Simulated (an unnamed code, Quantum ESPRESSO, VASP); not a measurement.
# One structure in several programs: CsGeI₃ (P1, 5 atoms in the cell)

Self-consistent single point.

```
CsGeI3
1.0
    4.35337    -4.22419     0.00000
    4.35337     4.22419     0.00000
   -0.32427     0.00000     6.11949
Cs Ge I
1 1 3
Cartesian
  7.73283  -0.00720   3.61047
  3.19254   0.00255   0.81748
  3.40862   0.00477   3.54133
  5.73509  -2.17209   0.57356
  5.77757   2.17197   0.56297
```

Shared settings, as the unnamed code writes them: kpoints.mp_grid.grid = 2 2 2; magnetization.spin_orbit = true; scf.occupations.method = fixed. Potentials and cutoffs stand in the table.

| code | model | pressure (GPa) | largest force (eV/Å) | gap on the mesh (eV) | cutoff |
|---|---|---|---|---|---|
| Quantum ESPRESSO | PBEsol, spin-orbit coupling, PseudoDojo fully relativistic norm-conserving (PBESOL) pseudopotentials | 0.47 | 0.555 | 0.846 | 80 Ry |
| unnamed code | PBEsol with spin-orbit coupling, PAW files made with PBE | 0.47 | 0.548 | 0.847 | 420 eV |
| VASP | PBEsol, spin-orbit coupling, VASP's PBE PAW potentials (set 64) | 0.36 | 0.543 | – | 300 eV |

Size of the force on each atom (eV/Å): Sizes of forces hide their directions.

```
code                Cs1    Ge2     I3     I4     I5
----------------  -----  -----  -----  -----  -----
Quantum ESPRESSO  0.005  0.555  0.161  0.233  0.191
unnamed           0.005  0.548  0.158  0.230  0.189
VASP              0.005  0.543  0.154  0.226  0.185
```

A dash marks a value that a program does not give, or that is left out as unsure.

No gap is tabulated for VASP: it is not read from that output, or partly filled or unconverged empty levels leave it unsure.

Gaps are read on the mesh.

The spread over the programs that give each value: pressure within 0.11 GPa; largest force within 0.012 eV/Å; gap on the mesh within 0.002 eV.

The unnamed code's pressure is given at a fixed set of plane waves, as the other plane-wave codes print theirs.

The shared mesh is coarse (it stands for a supercell whose shortest vector is 12 Å), so the values are not converged in it.

VASP's run is marked for a possible Pulay error in its stress at this cutoff; no cutoff test was made.

VASP ran the fixed occupations as a Gaussian smearing of 0.01 eV.

The starting cell comes from a database of computed structures (which also holds hypothetical and non-ambient phases and stackings), without a prior relaxation at this level. Its atoms were displaced at random from the sites of space group no. 8.

Keys are those of the unnamed code.
